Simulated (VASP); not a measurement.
# GaF (P4/mmm) in VASP: further runs

One crystal, GaF, is run at these levels: PBE, PBEsol, MS2; tasks: relaxation of cell and atoms, relaxation of the atoms, electrostatic potential.

All numbers are computed with VASP 6.6.1; they aren't measurements. Logs are shortened: lines on timing, memory, paths and dates and some standing lists are left out, and cuts for length are marked.

## Step 1: Starting point

Symmetry: P4/mmm, No. 123, tetragonal system. Conventional cell: a = 2.888 Å, b = 2.888 Å, c = 3.916 Å, α = 90.00°, β = 90.00°, γ = 90.00°. Ga (site symmetry 4/mmm) has 8 F at 2.83 Å and 4 Ga at 2.89 Å as nearest neighbours. F (site symmetry 4/mmm) has 8 Ga at 2.83 Å and 4 F at 2.89 Å as nearest neighbours.

The cell was built by a generator and needn't be a form met in nature.

## Step 2: Relaxation of cell and atoms, PBE

The input, INCAR:

```
PREC = Accurate ; ENCUT = 600
EDIFF = 1E-6 ; ISMEAR = 0
SIGMA = 0.05 ; LREAL = F
LASPH = T ; NELM = 80
ALGO = Normal ; ISIF = 3
LWAVE = F ; LCHARG = F
GGA = PE ; IBRION = 2
NSW = 60 ; EDIFFG = -0.02
```

The input, KPOINTS:

```
regular mesh
0
Gamma
  9 9 7
```

The input, POSCAR:

```
GaF
1.0
    2.8876551000      0.0000000000      0.0000000000
    0.0000000000      2.8876551000      0.0000000000
    0.0000000000      0.0000000000      3.9161309000
Ga F
1 1
Direct
    0.0000000000      0.0000000000      0.0000000000
    0.5000000000      0.5000000000      0.5000000000
```

Potentials or basis: VASP PAW PBE potentials, release 64 (Ga_d, F).

Run with:

```bash
cat potpaw_PBE.64/Ga_d/POTCAR potpaw_PBE.64/F/POTCAR > POTCAR
mpirun -np 1 vasp_std > vasp.out
```

OUTCAR:

```text
PREC = Accurate
   ENCUT = 600
   EDIFF = 1E-6
   ISMEAR = 0
   LREAL = F
   LASPH = T
   NELM = 80
   ISIF = 3
   GGA = PE
   IBRION = 2
   NSW = 60
   EDIFFG = -0.02

 ion  position               nearest neighbor table
   1  0.000  0.000  0.000-
   2  0.500  0.500  0.500-

  LATTYP: Found a simple tetragonal cell.
 ALAT       =     2.8876551000
 C/A-ratio  =     1.3561629642

  Lattice vectors:

 A1 = (   2.8876551000,   0.0000000000,   0.0000000000)
 A2 = (   0.0000000000,   2.8876551000,   0.0000000000)
 A3 = (   0.0000000000,   0.0000000000,   3.9161309000)

Analysis of symmetry for initial positions (statically):
=====================================================================
 Subroutine PRICEL returns:
 Original cell was already a primitive cell.

 Routine SETGRP: Setting up the symmetry group for a
 simple tetragonal supercell.

 Subroutine GETGRP returns: Found 16 space group operations
 (whereof 16 operations were pure point group operations)
 out of a pool of 16 trial point group operations.

The static configuration has the point symmetry D_4h.

Analysis of symmetry for dynamics (positions and initial velocities):
=====================================================================
 Subroutine PRICEL returns:
 Original cell was already a primitive cell.

 Routine SETGRP: Setting up the symmetry group for a
 simple tetragonal supercell.

 Subroutine GETGRP returns: Found 16 space group operations
 (whereof 16 operations were pure point group operations)
 out of a pool of 16 trial point group operations.

The dynamic configuration has the point symmetry D_4h.

 Subroutine INISYM returns: Found 16 space group operations
 (whereof 16 operations are pure point group operations),
 and found     1 'primitive' translations

----------------------------------------------------------------------------------------

                                     Primitive cell

  volume of cell :      32.6549

  direct lattice vectors                    reciprocal lattice vectors
     2.887655100  0.000000000  0.000000000     0.346301745  0.000000000  0.000000000
     0.000000000  2.887655100  0.000000000     0.000000000  0.346301745  0.000000000
     0.000000000  0.000000000  3.916130900     0.000000000  0.000000000  0.255354079

  length of vectors
     2.887655100  2.887655100  3.916130900     0.346301745  0.346301745  0.255354079

  position of ions in fractional coordinates (direct lattice)
     0.000000000  0.000000000  0.000000000
     0.500000000  0.500000000  0.500000000

  ion indices of the primitive-cell ions
   primitive index   ion index
                 1           1
                 2           2
[... 92 lines left out ...]
     AMIX_MAG =   1.60;   BMIX_MAG =  1.00
  volume/ion in A,a.u.               =      16.33       110.18
  Fermi-wavevector in a.u.,A,eV,Ry     =   1.390280  2.627248 26.298401  1.932878
  Thomas-Fermi vector in A             =   2.514230
   LORBIT       =      0    0 simple, 1 ext, 2 COOP (PROOUT), +10 PAW based schemes
   GGA     = PE    functional components
   LHFCALC =     F    Hartree Fock is set to
   AEXX    =    0.0000 exact exchange contribution
   IVDW    =     0    specifies the selected vdW correction
   LEPSILON=     F    determine dielectric tensor
   LRPA    =     F    only Hartree local field effects (RPA)
 conjugate gradient relaxation of ions
 non-spin polarized calculation
 Gauss-broadening in eV      SIGMA  =   0.05
  energy-cutoff  :      600.00
  volume of cell :       32.65
 maximum number of plane-waves:      1103
 NGX is ok and might be reduce to    24
   NGX = 11   NGY = 11   NGZ = 15

--------------------------------------- Ionic step        1  -------------------------------------------

 number of electron      19.9999993 magnetization

 Free energy of the ion-electron system (eV)
  ---------------------------------------------------
  ext. energy  EPLUGINS =         0.00000000
  ---------------------------------------------------
  free energy    TOTEN  =        -7.17138093 eV

  energy without entropy =       -7.17138091  energy(sigma->0) =       -7.17138092

------------------------ aborting loop because EDIFF is reached ----------------------------------------

  FORCE on cell =-STRESS in cart. coord.  units (eV):
  Direction    XX          YY          ZZ          XY          YZ          ZX
  --------------------------------------------------------------------------------------
  -------------------------------------------------------------------------------------
  Total        0.2306641      0.2306641     -2.9068769      0.0000000      0.0000000      0.0000000
  in kB       11.3172967     11.3172967   -142.6229385      0.0000000      0.0000000      0.0000000
  external PRESSURE =     -39.9961150 kB  Pullay stress =       0.0000000 kB
[... 167 lines left out ...]
--------------------------------------- Ionic step        6  -------------------------------------------

 number of electron      19.9999985 magnetization

 E-fermi :   2.1068     XC(G=0):  -9.9913

 val. band max:        1.7946657949   @ k =   0.4444   0.4444   0.4286
 cond. band min:       3.0694346576   @ k =   0.4444   0.0000   0.0000
 fundamental gap:      1.2747688627
 Fermi energy:         2.1067663984

 k-point     1 :       0.0000    0.0000    0.0000
  band No.  band energies     occupation
      1     -19.7096      2.00000
      2     -11.9167      2.00000
      3     -11.8873      2.00000
      4     -11.7414      2.00000
      5     -11.7414      2.00000
      6     -11.7341      2.00000
      7      -3.6340      2.00000
      8      -1.1308      2.00000
      9      -0.8308      2.00000
     10      -0.8308      2.00000
     11       9.9595      0.00000
     12      10.9914      0.00000
     13      10.9914      0.00000
     14      11.8298      0.00000
[... 498 lines left out ...]
--------------------------------------- Ionic step        9  -------------------------------------------

 number of electron      19.9999986 magnetization

 Free energy of the ion-electron system (eV)
  ---------------------------------------------------
  ext. energy  EPLUGINS =         0.00000000
  ---------------------------------------------------
  free energy    TOTEN  =        -7.43761969 eV

  energy without entropy =       -7.43761969  energy(sigma->0) =       -7.43761969

 E-fermi :   2.2344     XC(G=0): -10.0914

 val. band max:        2.0143144782   @ k =   0.4444   0.4444   0.4286
 cond. band min:       3.3228667745   @ k =   0.4444   0.0000   0.0000
 fundamental gap:      1.3085522963
 Fermi energy:         2.2344363601

 k-point     1 :       0.0000    0.0000    0.0000
  band No.  band energies     occupation
      1     -19.6540      2.00000
      2     -11.7177      2.00000
      3     -11.7175      2.00000
      4     -11.5494      2.00000
      5     -11.5494      2.00000
      6     -11.5490      2.00000
      7      -3.4786      2.00000
      8      -0.8613      2.00000
      9      -0.8545      2.00000
     10      -0.8545      2.00000
     11      10.9239      0.00000
     12      10.9421      0.00000
     13      10.9421      0.00000
     14      12.3769      0.00000
[... 420 lines left out ...]
  FREE ENERGIE OF THE ION-ELECTRON SYSTEM (eV)
  ---------------------------------------------------
  free  energy   TOTEN  =        -7.4376196905 eV

  energy  without entropy=       -7.4376196905  energy(sigma->0) =       -7.43761969

 reached required accuracy - stopping structural energy minimisation
```

OSZICAR:

```text
N       E                     dE             d eps       ncg     rms          rms(c)
DAV:   1     0.140237039090E+03    0.14024E+03   -0.11939E+04  1750   0.253E+03
DAV:   2     0.405759442518E+01   -0.13618E+03   -0.12980E+03  1922   0.431E+02
DAV:   3    -0.824513489538E+01   -0.12303E+02   -0.12264E+02  1884   0.110E+02
DAV:   4    -0.844907523174E+01   -0.20394E+00   -0.20390E+00  2050   0.154E+01
[... 80 lines left out ...]
DAV:   2    -0.744026210803E+01    0.59514E-02   -0.10488E-02  1872   0.132E+00    0.337E-01
DAV:   3    -0.743811526049E+01    0.21468E-02   -0.17029E-03  2074   0.624E-01    0.149E-01
DAV:   4    -0.743761593759E+01    0.49932E-03   -0.54848E-04  2420   0.354E-01    0.155E-02
DAV:   5    -0.743761934269E+01   -0.34051E-05   -0.11605E-04  1746   0.127E-01    0.765E-03
DAV:   6    -0.743761969052E+01   -0.34783E-06   -0.32729E-06  1706   0.185E-02
   9 F= -.74376197E+01 E0= -.74376197E+01  d E =-.800102E-02
```

CONTCAR:

```text
GaF
   1.00000000000000
     3.1633153649794434    0.0000000000000000   -0.0000000000000000
    -0.0000000000000000    3.1633153649794434    0.0000000000000000
    -0.0000000000000000    0.0000000000000000    3.1661731488207177
  Ga              F
     1     1
Direct
     1.0000000000000000    0.0000000000000000    0.0000000000000000
     0.5000000000000000    0.5000000000000000    0.5000000000000000

  0.00000000E+00  0.00000000E+00  0.00000000E+00
  0.00000000E+00  0.00000000E+00  0.00000000E+00
```

It took 76 s on 1 thread of AMD EPYC 9R45 (Zen 5), shared host; peak memory 0.15 GiB.

Results:

- Free energy: -7.4376 eV
- Relaxed volume: 15.84 Å³/atom
- Relaxed cell: a = 3.163 Å, b = 3.163 Å, c = 3.166 Å, α = 90.00°, β = 90.00°, γ = 90.00°
- Space group after relaxing (to 0.05 Å): Pm-3m (No. 221)
- Energy gained by relaxing: 133.1 meV/atom
- Ionic steps: 9
- Pressure after relaxing: -0.2 GPa
- Band gap on the k mesh: 1.31 eV, indirect (least direct gap 1.81 eV)

Step by step:
```tsv
step	energy change (eV)	largest force (eV/Å)	pressure (GPa)	volume (Å³)
1	0.0000	0.0000	-4.00	32.65
2	-0.1550	0.0000	-0.51	30.70
3	-0.1931	0.0000	2.12	29.57
4	-0.1975	0.0000	3.54	29.03
5	-0.2344	0.0000	1.67	30.24
6	-0.2582	0.0000	-1.00	32.30
7	-0.2641	0.0000	-0.61	32.01
8	-0.2660	0.0000	-0.28	31.78
9	-0.2662	0.0000	-0.16	31.68
```

Final structure:
```
Ga F
1.0
     3.16332    0.00000    0.00000
     0.00000    3.16332    0.00000
     0.00000    0.00000    3.16617
Ga F
1 1
Direct
  0.00000 0.00000 0.00000
  0.50000 0.50000 0.50000
```

Levels at points of the mesh, in eV from the valence-band top:
```csv
k point,band 8,band 9,band 10,band 11,band 12,band 13
"(0.00, 0.00, 0.00)",-2.88,-2.87,-2.87,8.91,8.93,8.93
```

Caveat: an odd mesh through Γ misses points on the zone boundary, where band edges often lie. A hybrid or GW would open this gap; PBE tends to underestimate it.

[end of part 1 of 2]
